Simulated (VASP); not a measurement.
Input:

```xyz
12
Lattice="3.2063 0.0000 0.0000 0.0000 4.5344 0.0000 0.0000 0.0000 24.6666" Properties=species:S:1:pos:R:3 pbc="T T T"
Hf     0.0000     0.0000     8.3255
Hf     1.6031     2.2672     9.9286
Hf     0.0000     0.0000    11.5317
Hf     1.6031     2.2672    13.1349
Hf     0.0000     0.0000    14.7380
Hf     1.6031     2.2672    16.3412
N      1.6031     0.0000     9.9286
N      0.0000     2.2672     8.3255
N      1.6031     0.0000    13.1349
N      0.0000     2.2672    11.5317
N      1.6031     0.0000    16.3412
N      0.0000     2.2672    14.7380
```

Computed with PBE GGA, VASP's PBE PAW potentials (set 64) (plane waves; VASP). Numerical set-up: PREC = Normal, EDIFF = 1E-5, 450 eV cut-off, 9×6×1 Γ-centred mesh, first-order Methfessel-Paxton smearing of 0.10 eV, potentials Hf_pv N.

At this cut-off the stress carries a Pulay error, which pulls relaxed volumes low.

Q: The ions are relaxed. What does this cell relax into?

A: 
```xyz
12
Lattice="3.2063 0.0000 0.0000 0.0000 4.5344 0.0000 0.0000 0.0000 24.6666" Properties=species:S:1:pos:R:3 pbc="T T T"
Hf     0.0000     0.0000     8.4100
Hf     1.6031     2.2672     9.8371
Hf     0.0000     0.0000    11.5027
Hf     1.6031     2.2672    13.1639
Hf     0.0000     0.0000    14.8295
Hf     1.6031     2.2672    16.2566
N      1.6031     0.0000     9.9007
N      0.0000     2.2672     8.4056
N      1.6031     0.0000    13.1299
N      0.0000     2.2672    11.5368
N      1.6031     0.0000    16.2611
N      0.0000     2.2672    14.7659
```

Q: How much energy does the relaxation gain?

A: The energy (σ→0) changes by -33.0 meV/atom, in 11 ionic steps.

```csv
step,E(σ→0) (eV),max force (eV/Å),pressure (GPa),volume (Å³)
1,-125.4328,1.847,-3.42,358.62
2,-125.8082,0.332,-2.38,358.62
3,-125.8225,0.144,-2.02,358.62
4,-125.8223,0.149,-1.98,358.62
5,-125.8254,0.106,-1.90,358.62
6,-125.8260,0.080,-1.84,358.62
7,-125.8271,0.046,-1.84,358.62
8,-125.8274,0.059,-1.84,358.62
9,-125.8281,0.032,-1.75,358.62
10,-125.8283,0.030,-1.69,358.62
11,-125.8284,0.008,-1.66,358.62
```

The cell is a thin slab with vacuum, built from HfN (rock salt): (110) face.
